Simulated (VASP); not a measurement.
# From one sheet to two: GeS monolayer, part 2 of 2

Aim: relax GeS monolayer, place its levels against the vacuum, then find how two sheets stack and bind.

VASP 6.6.1, plane waves and PAW; the level of theory is named at each step.

So far. Step 11 (A rigid stacking): Energy at zero smearing: -25.64586 eV.

**12. A rigid stacking**

Contents of INCAR:

```
SYSTEM = GeS
PREC = Normal
ENCUT = 350
EDIFF = 1E-05
NELM = 120
ISMEAR = 0
SIGMA = 0.03
LREAL = .FALSE.
ALGO = Fast
GGA = MK
AGGAC = 0
LUSE_VDW = .TRUE.
PARAM1 = 0.1234
PARAM2 = 1
LASPH = .TRUE.
NBANDS = 28
LORBIT = 11
LWAVE = .FALSE.
LCHARG = .FALSE.
KPAR = 4
IDIPOL = 3
LDIPOL = .TRUE.
DIPOL = 0.5 0.5 0.5
```

Contents of POSCAR:

```
GeS
1.0
    4.2098792637      0.0000000000      0.0000000000
    0.0000000000      3.7312566878      0.0000000000
    0.0000000000      0.0000000000     25.2399176664
Ge S
4 4
Direct
    0.1124215700      0.0000000000      0.4385893400
    0.6124215700      0.5000000000      0.3367681300
    0.8875784300      0.0000000000      0.6632318700
    0.3875784300      0.5000000000      0.5614106600
    0.5075784300      0.5000000000      0.4309693600
    0.0075784300      0.0000000000      0.3443881200
    0.4924215700      0.5000000000      0.6556118800
    0.9924215700      0.0000000000      0.5690306400
```

Contents of KPOINTS:

```
Automatic mesh
0
Gamma
7 8 1
0 0 0
```

Potentials, in the order of the species: Ge and S (PBE family, release 64).

On the command line:

```bash
$ mpirun -np 4 vasp_std
```

Elapsed: 44 s, on 4 MPI ranks of AMD EPYC 9R45, shared host; peak memory 1.9 GiB.

Energy at zero smearing: -25.67432 eV.

**13. A rigid stacking**

INCAR is that of step 12.

Contents of POSCAR:

```
GeS
1.0
    4.2098792637      0.0000000000      0.0000000000
    0.0000000000      3.7312566878      0.0000000000
    0.0000000000      0.0000000000     25.2399176664
Ge S
4 4
Direct
    0.1124215700      0.0000000000      0.4385893400
    0.6124215700      0.5000000000      0.3367681300
    0.3875784300      0.0000000000      0.6632318700
    0.8875784300      0.5000000000      0.5614106600
    0.5075784300      0.5000000000      0.4309693600
    0.0075784300      0.0000000000      0.3443881200
    0.9924215700      0.5000000000      0.6556118800
    0.4924215700      0.0000000000      0.5690306400
```

KPOINTS is that of step 12.

On the command line:

```bash
$ mpirun -np 4 vasp_std
```

Elapsed: 55 s, on 4 MPI ranks; peak memory 2 GiB.

Energy at zero smearing: -25.84316 eV.

**14. A rigid stacking**

INCAR is that of step 13.

Contents of POSCAR:

```
GeS
1.0
    4.2098792637      0.0000000000      0.0000000000
    0.0000000000      3.7312566878      0.0000000000
    0.0000000000      0.0000000000     25.2399176664
Ge S
4 4
Direct
    0.1124215700      0.0000000000      0.4385893400
    0.6124215700      0.5000000000      0.3367681300
    0.8875784300      0.5000000000      0.6632318700
    0.3875784300      0.0000000000      0.5614106600
    0.5075784300      0.5000000000      0.4309693600
    0.0075784300      0.0000000000      0.3443881200
    0.4924215700      0.0000000000      0.6556118800
    0.9924215700      0.5000000000      0.5690306400
```

KPOINTS is that of step 13.

On the command line:

```bash
$ mpirun -np 4 vasp_std
```

Elapsed: 47 s, on 4 MPI ranks; peak memory 1.9 GiB.

Energy at zero smearing: -25.80103 eV.

**15. A rigid stacking**

INCAR is that of step 14.

Contents of POSCAR:

```
GeS
1.0
    4.2098792637      0.0000000000      0.0000000000
    0.0000000000      3.7312566878      0.0000000000
    0.0000000000      0.0000000000     25.2399176664
Ge S
4 4
Direct
    0.1124215700      0.0000000000      0.4385893400
    0.6124215700      0.5000000000      0.3367681300
    0.3875784300      0.5000000000      0.6632318700
    0.8875784300      0.0000000000      0.5614106600
    0.5075784300      0.5000000000      0.4309693600
    0.0075784300      0.0000000000      0.3443881200
    0.9924215700      0.0000000000      0.6556118800
    0.4924215700      0.5000000000      0.5690306400
```

KPOINTS is that of step 14.

On the command line:

```bash
$ mpirun -np 4 vasp_std
```

It took 57 s on 4 MPI ranks; peak memory 1.9 GiB; 3.7 min of CPU time.

Energy at zero smearing: -25.72067 eV.

**16. Relaxing the bilayer**

The lowest stacking relaxes at the monolayer's lattice.

INCAR: that of step 15 with these lines changed.

```diff
@@ -3,3 +3,3 @@
 ENCUT = 350
-EDIFF = 1E-05
+EDIFF = 1E-07
 NELM = 120
@@ -20,2 +20,8 @@
 KPAR = 4
+IBRION = 2
+NSW = 70
+ISIF = 2
+EDIFFG = -0.004
+POTIM = 0.8
+MAXMIX = 40
 IDIPOL = 3
```

Contents of POSCAR:

```
GeS
1.0
    4.2098792637      0.0000000000      0.0000000000
    0.0000000000      3.7312566878      0.0000000000
    0.0000000000      0.0000000000     25.2399176664
Ge S
4 4
Direct
    0.1124215700      0.0000000000      0.4385893400
    0.6124215700      0.5000000000      0.3367681300
    0.3875784300      0.0000000000      0.6632318700
    0.8875784300      0.5000000000      0.5614106600
    0.5075784300      0.5000000000      0.4309693600
    0.0075784300      0.0000000000      0.3443881200
    0.9924215700      0.5000000000      0.6556118800
    0.4924215700      0.0000000000      0.5690306400
```

KPOINTS is that of step 15.

On the command line:

```bash
$ mpirun -np 4 vasp_std
```

Run time: 23 min. Hardware: 4 MPI ranks; peak memory 2.1 GiB.

The steps of the relaxation (22 of 36):

```tsv
step	energy less that of the first step (eV)	largest force (eV/Å)
1	0.0000	0.2323
3	-0.0092	0.1390
4	-0.0135	0.1176
6	-0.0204	0.3952
8	-0.0259	0.2814
9	-0.0304	0.2702
11	-0.0524	0.2039
13	-0.0669	0.1275
14	-0.0710	0.0848
16	-0.0738	0.0436
18	-0.0742	0.0577
19	-0.0750	0.0411
21	-0.0757	0.0106
23	-0.0757	0.0080
24	-0.0758	0.0056
26	-0.0758	0.0084
28	-0.0758	0.0087
29	-0.0758	0.0118
31	-0.0759	0.0065
33	-0.0759	0.0041
34	-0.0759	0.0051
36	-0.0759	0.0028
```

The atoms that moved most (Å):

```tsv
atom	dx	dy	dz	length
Ge1	0.005	0.000	0.246	0.246
Ge4	-0.005	0.000	-0.246	0.246
S7	0.021	0.000	-0.218	0.219
S6	-0.021	0.000	0.218	0.219
S8	0.016	0.000	-0.196	0.197
S5	-0.016	0.000	0.196	0.197
Ge2	-0.006	0.000	0.184	0.184
Ge3	0.006	0.000	-0.184	0.184
```

Final coordinates:

```xyz
8
Lattice="4.2099 0.0000 0.0000 0.0000 3.7313 0.0000 0.0000 0.0000 25.2399" Properties=species:S:1:pos:R:3
Ge    0.4787    0.0000   11.3163
Ge    2.5723    1.8656    8.6843
Ge    1.6376    0.0000   16.5557
Ge    3.7312    1.8656   13.9236
S     2.1212    1.8656   11.0740
S     0.0109    0.0000    8.9101
S     4.1990    1.8656   16.3299
S     2.0887    0.0000   14.1659
```

Numbers from this step:

```
electronic cycles              : 425
free energy (TOTEN)            : -25.92 eV
Fermi energy                   : -1.065 eV
gap on the k-mesh              : 1.361 eV
least direct gap on the k-mesh : 1.457 eV
```

The run ended after 36 ionic steps, 0.076 eV below its first step, once the forces on the free atoms met EDIFFG = -0.004.

**17. Levels and bands of the bilayer**

The same static run as for one sheet shows what the neighbour does to the levels.

INCAR: that of step 16 with these lines changed.

```diff
@@ -3,3 +3,3 @@
 ENCUT = 350
-EDIFF = 1E-07
+EDIFF = 1E-06
 NELM = 120
@@ -20,8 +20,2 @@
 KPAR = 4
-IBRION = 2
-NSW = 70
-ISIF = 2
-EDIFFG = -0.004
-POTIM = 0.8
-MAXMIX = 40
 IDIPOL = 3
@@ -29 +23,4 @@
 DIPOL = 0.5 0.5 0.5
+LVHAR = .TRUE.
+LVACPOTAV = .TRUE.
+NEDOS = 1500
```

Contents of POSCAR:

```
GeS
1.0
    4.2098792637      0.0000000000      0.0000000000
    0.0000000000      3.7312566878      0.0000000000
    0.0000000000      0.0000000000     25.2399176664
Ge S
4 4
Direct
    0.1136970865      0.0000000000      0.4483492977
    0.6110175820      0.5000000000      0.3440687636
    0.3889824180      0.0000000000      0.6559312364
    0.8863029135      0.5000000000      0.5516507023
    0.5038529074      0.5000000000      0.4387504724
    0.0025902365      0.0000000000      0.3530143472
    0.9974097635      0.5000000000      0.6469856528
    0.4961470926      0.0000000000      0.5612495276
```

KPOINTS is that of step 16.

Contents of KPOINTS_OPT:

```
Line mode
14
Line-mode
Reciprocal
  0.00000000   0.00000000   0.00000000 GAMMA
 -0.50000000   0.00000000   0.00000000 X

 -0.50000000   0.00000000   0.00000000 X
 -0.50000000  -0.50000000   0.00000000 S

 -0.50000000  -0.50000000   0.00000000 S
  0.00000000  -0.50000000   0.00000000 Y

  0.00000000  -0.50000000   0.00000000 Y
  0.00000000   0.00000000   0.00000000 GAMMA

  0.00000000   0.00000000   0.00000000 GAMMA
 -0.50000000  -0.50000000   0.00000000 S
```

On the command line:

```bash
$ mpirun -np 4 vasp_std
```

Wall time 90 s (4 MPI ranks); peak memory 1.9 GiB; 5.9 min of CPU time.

This step gave:

- electronic cycles: 24
- Fermi energy: -1.091 eV
- least gap on mesh and path: 1.349 eV
- least direct gap on mesh and path: 1.457 eV
- vacuum levels: 3.775, 3.775 eV
- ionisation potentials of the upper and lower face: 4.982, 4.982 eV
- electron affinities of the upper and lower face: 3.633, 3.633 eV

Electronic bands along the path, in eV, zero at the valence-band top; v1 is the highest filled band, c1 the lowest empty one:

```tsv
point	v4	v3	v2	v1	c1	c2	c3	c4
Γ	-1.63	-1.61	-0.40	-0.11	1.35	2.60	2.92	2.96
0.46 of the way	-1.07	-0.90	-0.50	-0.44	1.70	2.37	2.59	3.01
X	-0.64	-0.48	-0.38	-0.14	1.72	2.10	2.21	2.49
0.54 of the way	-1.70	-1.41	-1.13	-0.93	2.57	2.86	3.57	3.87
S	-1.75	-1.75	-1.34	-1.34	3.33	3.33	3.38	3.38
0.46 of the way	-1.75	-1.75	-1.12	-1.12	2.49	2.49	3.43	3.43
Y	-1.16	-1.16	-0.96	-0.96	1.76	1.76	1.94	1.94
0.46 of the way	-1.39	-0.95	-0.54	-0.47	1.80	1.84	2.35	2.84
Γ	-1.63	-1.61	-0.40	-0.11	1.35	2.60	2.92	2.96
0.46 of the way	-1.28	-1.05	-0.64	-0.40	1.90	2.32	2.75	2.79
S	-1.75	-1.75	-1.34	-1.34	3.33	3.33	3.38	3.38
```

Of the projections kept (Ge, S), the largest for each band there; the rest of the weight can lie on other orbitals:

```tsv
point	v4	v3	v2	v1	c1	c2	c3	c4
Γ	S 0.66	S 0.82	S 0.73	S 0.72	Ge 0.88	Ge 0.71	Ge 0.70	Ge 0.74
X	S 0.61	Ge 0.50	S 0.60	S 0.52	Ge 0.68	Ge 0.67	Ge 0.64	Ge 0.61
S	S 0.58	S 0.58	S 0.66	S 0.66	Ge 0.77	Ge 0.77	Ge 0.62	Ge 0.62
Y	Ge 0.57	Ge 0.57	Ge 0.58	Ge 0.58	Ge 0.64	Ge 0.64	Ge 0.61	Ge 0.61
Γ	S 0.66	S 0.82	S 0.73	S 0.72	Ge 0.88	Ge 0.71	Ge 0.70	Ge 0.74
S	S 0.58	S 0.58	S 0.66	S 0.66	Ge 0.77	Ge 0.77	Ge 0.62	Ge 0.62
```

The planar average of the electrostatic potential oscillates, so the rows of the table below give means over windows of 1 Å about each position, cut where the curve ends. Its maxima inside the range that stand out by 2 % of the span (Å: eV): 10.0: 1.80, 12.6: 3.03, 15.2: 1.80. Its minima: 8.9: -12.4, 11.0: -12.5, 14.2: -12.5, 16.3: -12.4.

Zero at the Fermi level. Planar average of the electrostatic potential against height; means over each step:

```tsv
height (Å)	planar average of the electrostatic potential (eV)
0	4.87
1	4.87
2	4.87
3	4.87
4	4.87
5	4.86
6	4.84
7	4.42
8	-1.45
9	-9.86
10	0.256
11	-9.95
12	-1.61
13	0.737
14	-10.1
15	-1.02
16	-7.62
17	-4.63
18	4.00
19	4.81
20	4.86
21	4.87
22	4.87
23	4.87
24	4.87
25	4.87
```

Density of states in the PAW spheres, an atom over height of the layer and energy from the Fermi level.

Values in states/eV, 22 rows by 8 columns, each cell a mean:
```
0.000 0.000 0.000 0.000 0.000 0.000 0.000 0.000
0.011 0.024 0.016 0.011 0.011 0.016 0.024 0.011
0.190 0.364 0.341 0.219 0.219 0.341 0.364 0.190
0.332 0.492 0.447 0.306 0.306 0.447 0.492 0.332
0.362 0.458 0.425 0.314 0.314 0.425 0.458 0.362
0.223 0.408 0.349 0.265 0.265 0.349 0.408 0.223
0.221 0.627 0.626 0.194 0.194 0.626 0.627 0.221
0.215 0.600 0.609 0.188 0.188 0.609 0.600 0.215
0.245 0.587 0.625 0.206 0.206 0.625 0.587 0.245
0.178 0.427 0.354 0.174 0.174 0.354 0.427 0.178
0.245 0.570 0.522 0.264 0.264 0.522 0.570 0.245
0.208 0.409 0.476 0.224 0.224 0.476 0.409 0.208
0.140 0.253 0.290 0.160 0.160 0.290 0.253 0.140
0.140 0.235 0.276 0.172 0.172 0.276 0.235 0.140
0.075 0.091 0.135 0.089 0.089 0.135 0.091 0.075
0.067 0.051 0.056 0.065 0.065 0.056 0.051 0.067
0.074 0.050 0.051 0.066 0.066 0.051 0.050 0.074
0.068 0.044 0.044 0.063 0.063 0.044 0.044 0.068
0.140 0.092 0.096 0.147 0.147 0.096 0.092 0.140
0.171 0.090 0.088 0.141 0.141 0.088 0.090 0.171
0.358 0.164 0.169 0.387 0.387 0.169 0.164 0.358
0.946 0.258 0.241 0.557 0.557 0.241 0.258 0.946
```
Columns: height of the layer (Å) from 8.7 to 16.6 (not evenly spaced); rows upwards: energy from the Fermi level (eV) from -7.9 to 0.5.

The map of layer states is cut here 0.5 eV above the Fermi level, so it leaves out the states above that.

The vacuum level lies 4.98 eV above the highest filled level at the upper face; both faces agree, as the slab has next to no dipole.

The program found no field-free point at its default tolerance, but its printed level agrees with the flat part of the planar average.

**18. Derived quantities**

This step: monolayer and bilayer, optB86b-vdW; plane waves and PAW (VASP 6.6.1).

This step runs nothing: it gathers the runs above.

Numbers from this step:

```yaml
polarisability_per_area_of_the_slab_or_monolayer: 0.3920 Å
gap_with_spin_orbit: 1.507 eV
binding_energy: -38.28 meV/Å²
interlayer_gap: 2.607 Å
bilayer_gap: 1.349 eV
bilayer_level_below_vacuum: 4.982 eV
lattice_a: 4.210 Å
lattice_b: 3.731 Å
thickness: 2.570 Å
monolayer_gap: 1.510 eV
ionisation_potential_at_the_upper_face: 4.934 eV
```

VASP counts both for electrons: a positive EFIELD is a field along -c, and a positive dipole, in electrons times A, points along -c. Field, by row:

```tsv
EFIELD (eV/Å)	dipole along z of the monolayer (e Å)	energy change of the monolayer (eV)
-0.1	-0.04276	-0.00214
0	0	0
0.1	0.04276	-0.00214
```

Rigid sheets, 3.1 Å apart. Stackings, by row:

```tsv
stacking	energy above the lowest (meV/Å²)
turned by 180 degrees, shift 0.50 0.00	0
same orientation, shift 0.00 0.50	0.791
same orientation, shift 0.50 0.00	2.328
turned by 180 degrees, shift 0.00 0.50	2.682
same orientation, shift 0.00 0.00	6.844
turned by 180 degrees, shift 0.50 0.50	7.798
turned by 180 degrees, shift 0.00 0.00	10.75
same orientation, shift 0.50 0.50	12.56
```

The polarisability is the slope of the dipole against the field, as a volume for each unit of area.

**19. What came out**

| Item | Value |
| --- | --- |
| lattice a | 4.21 Å |
| monolayer gap | 1.51 eV |
| gap with spin orbit | 1.51 eV |
| binding energy | -38.3 meV/Å² |
| interlayer gap | 2.61 Å |
| bilayer gap | 1.35 eV |
| polarisability per area of the slab or monolayer | 0.392 Å |

The monolayer relaxes to a = 4.210 Å and b = 3.731 Å and has a gap of 1.51 eV. The ionisation potential is 4.93 eV at both faces. Of 8 rigid stackings the lowest has the upper sheet turned by 180 degrees and shifted by (0.50, 0.00) in cell vectors, and the highest lies 12.6 meV/Å² above it. Relaxed, the sheets lie 2.61 Å apart and bind by 38.3 meV/Å². The next stacking lies close, and only the lowest was relaxed, so the order could change. The second sheet narrows the gap, to 1.35 eV. All runs are without spin polarisation. The bilayer keeps the monolayer's lattice, and only high-symmetry stackings were tried. Semilocal gaps are too small. Levels against the vacuum, binding and the bilayer's gap are without spin-orbit coupling.

[Lines on the potential files, build, host, timing and source positions are cut from VASP's logs without a mark.]

[Logs are printed without paths, hosts, clocks, repeated set-up lines and the standing remarks that a program may print on its own settings, such as how far it seeks lower states.]

[Hosts, paths, dates, database ids (printed as entryN), source tags and the programs' standing remarks are cut or masked in the printed files.]

[Runs that stopped without an error message from VASP are left out.]

[In band tables of VASP the shares of atoms and orbitals are scaled to a sum of 1 inside the atoms' spheres.]
